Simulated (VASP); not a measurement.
Output of a VASP run:

OSZICAR:
```
...
DAV:   8    -0.252162523811E+01    0.25881E-03   -0.15445E-03  1012   0.306E-01    0.588E-02
DAV:   9    -0.252161460396E+01    0.10634E-04   -0.48140E-05   994   0.748E-02    0.329E-02
DAV:  10    -0.252161010521E+01    0.44988E-05   -0.31903E-05  1018   0.553E-02    0.390E-02
DAV:  11    -0.252160974385E+01    0.36136E-06   -0.16189E-06  1014   0.169E-02    0.173E-02
DAV:  12    -0.252160969649E+01    0.47355E-07   -0.43291E-08   427   0.220E-03
   2 F= 0.17994810E+01 E0= 0.17994812E+01  d E =0.410452E+01
       N       E                     dE             d eps       ncg     rms          rms(c)
DAV:   1    -0.215296030847E+02   -0.19008E+02   -0.23796E+02   954   0.155E+02    0.514E+01
DAV:   2    -0.134690603066E+02    0.80605E+01   -0.12701E+01   977   0.319E+01    0.292E+01
DAV:   3    -0.108893139228E+02    0.25797E+01   -0.64572E+00   970   0.225E+01    0.577E+00
DAV:   4    -0.107896242693E+02    0.99690E-01   -0.35394E-01  1029   0.689E+00    0.354E+00
DAV:   5    -0.107914615120E+02   -0.18372E-02   -0.47667E-02   993   0.291E+00    0.124E+00
DAV:   6    -0.107885339936E+02    0.29275E-02   -0.16788E-02   999   0.106E+00    0.368E-01
DAV:   7    -0.107884366528E+02    0.97341E-04   -0.30889E-04  1026   0.236E-01    0.141E-01
DAV:   8    -0.107884076866E+02    0.28966E-04   -0.13711E-04   794   0.728E-02    0.738E-03
DAV:   9    -0.107884081692E+02   -0.48261E-06   -0.65867E-06  1010   0.247E-02    0.874E-03
DAV:  10    -0.107884082830E+02   -0.11381E-06   -0.60060E-08   536   0.307E-03    0.506E-03
DAV:  11    -0.107884083634E+02   -0.80394E-07   -0.46945E-08   448   0.314E-03
   3 F= -.35183757E+01 E0= -.35183757E+01  d E =-.121334E+01
       N       E                     dE             d eps       ncg     rms          rms(c)
DAV:   1    -0.106362997086E+02    0.15211E+00   -0.11364E+00   895   0.115E+01    0.289E+00
DAV:   2    -0.105958657779E+02    0.40434E-01   -0.66486E-02   970   0.173E+00    0.133E+00
DAV:   3    -0.105845831660E+02    0.11283E-01   -0.21501E-02   973   0.140E+00    0.519E-01
DAV:   4    -0.105838842580E+02    0.69891E-03   -0.12883E-03  1023   0.558E-01    0.326E-01
DAV:   5    -0.105838497517E+02    0.34506E-04   -0.35090E-04   931   0.254E-01    0.535E-02
DAV:   6    -0.105838462690E+02    0.34827E-05   -0.33000E-05   972   0.582E-02    0.987E-03
DAV:   7    -0.105838469256E+02   -0.65661E-06   -0.10706E-06  1018   0.159E-02    0.235E-03
DAV:   8    -0.105838467874E+02    0.13821E-06   -0.62032E-08   495   0.310E-03    0.834E-04
DAV:   9    -0.105838467640E+02    0.23453E-07   -0.13606E-08   433   0.160E-03
   4 F= -.35579368E+01 E0= -.35579368E+01  d E =-.125290E+01
       N       E                     dE             d eps       ncg     rms          rms(c)
DAV:   1    -0.105097557065E+02    0.74091E-01   -0.13682E-01   901   0.402E+00    0.103E+00
DAV:   2    -0.105048973009E+02    0.48584E-02   -0.79114E-03   970   0.602E-01    0.485E-01
DAV:   3    -0.105035325911E+02    0.13647E-02   -0.26433E-03   987   0.494E-01    0.180E-01
DAV:   4    -0.105034571243E+02    0.75467E-04   -0.15209E-04  1023   0.191E-01    0.114E-01
DAV:   5    -0.105034563863E+02    0.73799E-06   -0.40185E-05   934   0.879E-02    0.190E-02
DAV:   6    -0.105034561307E+02    0.25565E-06   -0.41974E-06   964   0.206E-02    0.371E-03
DAV:   7    -0.105034563557E+02   -0.22501E-06   -0.10693E-07   570   0.579E-03    0.120E-03
DAV:   8    -0.105034563028E+02    0.52897E-07   -0.22132E-08   430   0.228E-03
   5 F= -.35607344E+01 E0= -.35607344E+01  d E =-.125570E+01
```

File OUTCAR:
```
------------------------ aborting loop because EDIFF is reached ----------------------------------------
  FORCE on cell =-STRESS in cart. coord.  units (eV):
  Direction    XX          YY          ZZ          XY          YZ          ZX
  --------------------------------------------------------------------------------------
  Total        6.9520175      6.9520175      6.9520175     -0.0000000      0.0000000     -0.0000000
  in kB      300.4016705    300.4016705    300.4016705     -0.0000000      0.0000000     -0.0000000
  external PRESSURE =       0.4016705 kB  Pullay stress =     300.0000000 kB
  volume of cell :       37.08
      direct lattice vectors                 reciprocal lattice vectors
    -0.000000000  2.646649115  2.646649115    -0.188918129  0.188918129  0.188918129
     2.646649115  0.000000000  2.646649115     0.188918129 -0.188918129  0.188918129
     2.646649115  2.646649115 -0.000000000     0.188918129  0.188918129 -0.188918129
  FREE ENERGIE OF THE ION-ELECTRON SYSTEM (eV)
  ---------------------------------------------------
  free  energy   TOTEN  =       -10.5034563028 eV

  energy  without entropy=      -10.5034563028  energy(sigma->0) =      -10.50345630
  enthalpy is  TOTEN    =        -3.5607343819 eV   P V=        6.9427219208

 reached required accuracy - stopping structural energy minimisation
```
(Selected blocks of OUTCAR.)

### POSCAR
```
EuS
1
    0.0000000000     2.8885940518     2.8885940518
    2.8885940518     0.0000000000     2.8885940518
    2.8885940518     2.8885940518     0.0000000000
Eu S
1 1
Direct
  0.0000000000   0.0000000000   0.0000000000
  0.5000000000   0.5000000000   0.5000000000
```

**Question.** Write an INCAR and KPOINTS that could have produced this output.

**Answer.** Several could match; the one computed here: the input of the run itself, PBEsol GGA, plane waves, VASP's PBE PAW potentials (set 64).

### INCAR
```
SYSTEM  =  EuS
PREC  =  Accurate; ENCUT  =  480; LREAL  =  F
LASPH  =  T
EDIFF  =  1E-7; NELM  =  100; ALGO  =  Normal
LMAXMIX  =  6
ISMEAR  =  0; SIGMA  =  0.05
GGA  =  PS
IBRION  =  2; NSW  =  40; ISIF  =  3
EDIFFG  =  -0.01; PSTRESS  =  300
LWAVE  =  F; LCHARG  =  F
```

KPOINTS:
```
Regular mesh
0
gamma
8 8 8
```

POTCAR, in this order: Eu_2 S (PBE.64 set). Program: vasp_std.

The 4f electrons are frozen in the core of the lanthanide potential, so 4f levels, which can set the real gap, and their magnetism are missing. Energy and stress use the plane-wave basis of the starting cell.

The compound is EuS in the rock salt structure. This run relaxes it under an external pressure of 30 GPa. Symmetry was kept, so distortions that lower it aren't found.
